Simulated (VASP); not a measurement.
Method: PBE GGA, VASP's PBE PAW potentials (set 64) (plane waves; VASP).

VASP ran on this input.

### KPOINTS
```
Regular mesh
0
gamma
  6 6 1
```

### POSCAR
```
Ba(100) slab
1
    5.0271715020     0.0000000000     0.0000000000
    0.0000000000     5.0271715020     0.0000000000
    0.0000000000     0.0000000000    30.1029432970
Ba
6
Direct
  0.5000000000   0.0000000000   0.2907346135
  0.0000000000   0.5000000000   0.3761870030
  0.5000000000   0.0000000000   0.4567502519
  0.0000000000   0.5000000000   0.5432497481
  0.5000000000   0.0000000000   0.6238129970
  0.0000000000   0.5000000000   0.7092653865
```

**INCAR**
```
ALGO = Normal
DIPOL = 0.5 0.5 0.5
EDIFF = 1E-6
ENCUT = 400
GGA = PE
IDIPOL = 3
ISMEAR = 1
LASPH = T
LCHARG = F
LDIPOL = T
LMAXMIX = 4
LORBIT = 11
LREAL = F
LVHAR = T
LWAVE = F
NELM = 100
NELMIN = 4
PREC = Normal
SIGMA = 0.1
SYSTEM = Ba(100) slab
```

POTCAR, in this order: Ba_sv (PBE.64 set). Program: vasp_std. Read from the step before: WAVECAR.

Output

### OSZICAR
```
       N       E                     dE             d eps       ncg     rms          rms(c)
DAV:   1    -0.104392575982E+02   -0.10439E+02   -0.16061E-05   684   0.118E-02    0.478E-03
DAV:   2    -0.104392592008E+02   -0.16026E-05   -0.57267E-05   788   0.145E-02    0.488E-03
DAV:   3    -0.104392550199E+02    0.41809E-05   -0.22703E-05   668   0.967E-03    0.895E-04
DAV:   4    -0.104392550244E+02   -0.44565E-08   -0.14558E-06   592   0.349E-03
   1 F= -.10439255E+02 E0= -.10439386E+02  d E =0.391780E-03
```

OUTCAR:
```
------------------------ aborting loop because EDIFF is reached ----------------------------------------
  FORCE on cell =-STRESS in cart. coord.  units (eV):
  Direction    XX          YY          ZZ          XY          YZ          ZX
  --------------------------------------------------------------------------------------
  Total       -1.2173671     -1.2173671     -0.1675096      0.0000000      0.0000000      0.0000000
  in kB       -2.5637507     -2.5637507     -0.3527719      0.0000000      0.0000000      0.0000000
  external PRESSURE =      -1.8267577 kB  Pullay stress =       0.0000000 kB
  volume of cell :      760.78
      direct lattice vectors                 reciprocal lattice vectors
     5.027171502  0.000000000  0.000000000     0.198919014  0.000000000  0.000000000
     0.000000000  5.027171502  0.000000000     0.000000000  0.198919014  0.000000000
     0.000000000  0.000000000 30.102943297     0.000000000  0.000000000  0.033219343
 POSITION                                       TOTAL-FORCE (eV/Angst)
 -----------------------------------------------------------------------------------
      2.51359      0.00000      8.75197        -0.000000     -0.000000      0.005154
      0.00000      2.51359     11.32434         0.000000      0.000000      0.008587
      2.51359      0.00000     13.74953         0.000000     -0.000000      0.005937
      0.00000      2.51359     16.35342        -0.000000      0.000000     -0.005937
      2.51359      0.00000     18.77861        -0.000000     -0.000000     -0.008587
      0.00000      2.51359     21.35098        -0.000000      0.000000     -0.005154
 -----------------------------------------------------------------------------------
    total drift:                                0.000000      0.000000      0.000000
  FREE ENERGIE OF THE ION-ELECTRON SYSTEM (eV)
  ---------------------------------------------------
  free  energy   TOTEN  =       -10.4392550244 eV

  energy  without entropy=      -10.4396468047  energy(sigma->0) =      -10.43938562

 total charge

# of ion       s       p       d       tot
------------------------------------------
    1        2.072   5.558   0.215   7.845
    2        2.066   5.550   0.280   7.896
    3        2.066   5.552   0.271   7.889
    4        2.066   5.552   0.271   7.889
    5        2.066   5.550   0.280   7.896
    6        2.072   5.558   0.215   7.845
--------------------------------------------------
tot         12.408  33.321   1.532  47.261
```
(Selected blocks of OUTCAR.)

File OUTCAR:
```
 val. band max:       -0.3028768779   @ k =   0.1667   0.0000   0.0000

 cond. band min:      -0.2319675648   @ k =   0.1667   0.1667   0.0000


 Fermi energy:        -0.2358709761

 k-point     1 :       0.0000    0.0000    0.0000
  band No.  band energies     occupation
      1     -29.8169      2.00000
      2     -29.8169      2.00000
      3     -29.1524      2.00000
      4     -29.1233      2.00000
      5     -29.0644      2.00000
      6     -29.0623      2.00000
      7     -15.0165      2.00000
      8     -15.0163      2.00000
      9     -14.9066      2.00000
     10     -14.9066      2.00000
     11     -14.9065      2.00000
     12     -14.9065      2.00000
     13     -14.4129      2.00000
     14     -14.3890      2.00000
     15     -14.3890      2.00000
     16     -14.3698      2.00000
     17     -14.2921      2.00000
     18     -14.2921      2.00000
     19     -14.2632      2.00000
     20     -14.1571      2.00000
     21     -14.1536      2.00000
     22     -14.1536      2.00000
     23     -14.1158      2.00000
     24     -14.1158      2.00000
     25      -2.8579      2.00000
     26      -2.4332      2.00000
     27      -1.7920      2.00000
     28      -1.1052      2.00000
     29      -0.7121      2.00000
     30      -0.7045      2.00000
     31      -0.6520      2.00000
     32      -0.4451      2.01174
     33       0.0589     -0.00025
     34       0.4067     -0.00000
     35       0.4508     -0.00000
     36       0.6756     -0.00000

 k-point     2 :       0.1667    0.0000    0.0000
  band No.  band energies     occupation
      1     -29.8162      2.00000
      2     -29.8162      2.00000
      3     -29.1484      2.00000
      4     -29.1227      2.00000
      5     -29.0650      2.00000
      6     -29.0637      2.00000
      7     -15.0164      2.00000
      8     -15.0162      2.00000
      9     -14.9272      2.00000
     10     -14.9271      2.00000
     11     -14.9034      2.00000
     12     -14.9034      2.00000
...
```

Unless said otherwise, spin-orbit coupling is left out, though it shifts the bands of the heavy elements here.

The cell is a thin slab with vacuum, built from Ba (bcc): (100) face.
